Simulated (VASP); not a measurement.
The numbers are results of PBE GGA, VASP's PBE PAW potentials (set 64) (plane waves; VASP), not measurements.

Input for VASP

KPOINTS:
```
Automatic mesh
0
Gamma
7 7 1
0 0 0
```

INCAR:
```
# general
SYSTEM   =  Mo(111) slab
PREC     =  Normal
ENCUT    =  400   # plane-wave cut-off (eV)
LREAL    =  .FALSE.
LASPH    =  .TRUE.   # aspherical one-centre terms

# electronic loop
EDIFF    =  1E-6   # SCF stop (eV)
NELM     =  100
NELMIN   =  4
ALGO     =  Normal   # blocked Davidson
LMAXMIX  =  4

# smearing
ISMEAR   =  1
SIGMA    =  0.1

# functional
GGA      =  PE   # PBE

# output
LWAVE    =  .FALSE.
LCHARG   =  .FALSE.
LORBIT   =  11
LVHAR    =  .TRUE.

# other
LDIPOL   =  .TRUE.
IDIPOL   =  3
DIPOL    =  0.5 0.5 0.5
```

### POSCAR
```
Mo(111) slab
1
    4.4746060322     0.0000000000     0.0000000000
   -2.2373025139     3.8751219071     0.0000000000
    0.0000000000     0.0000000000    29.6807826980
Mo
16
Direct
  0.0000000000   0.0000000000   0.2777281534
  0.6666670000   0.3333330000   0.3019303918
  0.3333330000   0.6666670000   0.3250862828
  0.0000000000   0.0000000000   0.3609636099
  0.6666670000   0.3333330000   0.3902462275
  0.3333330000   0.6666670000   0.4231011691
  0.0000000000   0.0000000000   0.4534941766
  0.6666670000   0.3333330000   0.4851558705
  0.3333330000   0.6666670000   0.5148441295
  0.0000000000   0.0000000000   0.5465058234
  0.6666670000   0.3333330000   0.5768988309
  0.3333330000   0.6666670000   0.6097537725
  0.0000000000   0.0000000000   0.6390363901
  0.6666670000   0.3333330000   0.6749137172
  0.3333330000   0.6666670000   0.6980696082
  0.0000000000   0.0000000000   0.7222718466
```

POTCAR, in this order: Mo_sv (PBE.64 set). Program: vasp_std. Read from the step before: WAVECAR.

### Question
What will the output report for the number of irreducible k-points (NKPTS), largest plane-wave count, number of space-group operations, FFT grid (NGX, NGY, NGZ)?

### Answer

```
Property                                       Result
--------------------------------------  -------------
number of irreducible k-points (NKPTS)              8
largest plane-wave count                         9415
number of space-group operations                   12
FFT grid (NGX, NGY, NGZ)                24 × 24 × 150
```

The cell is a thin slab with vacuum, built from Mo (bcc): (111) face.
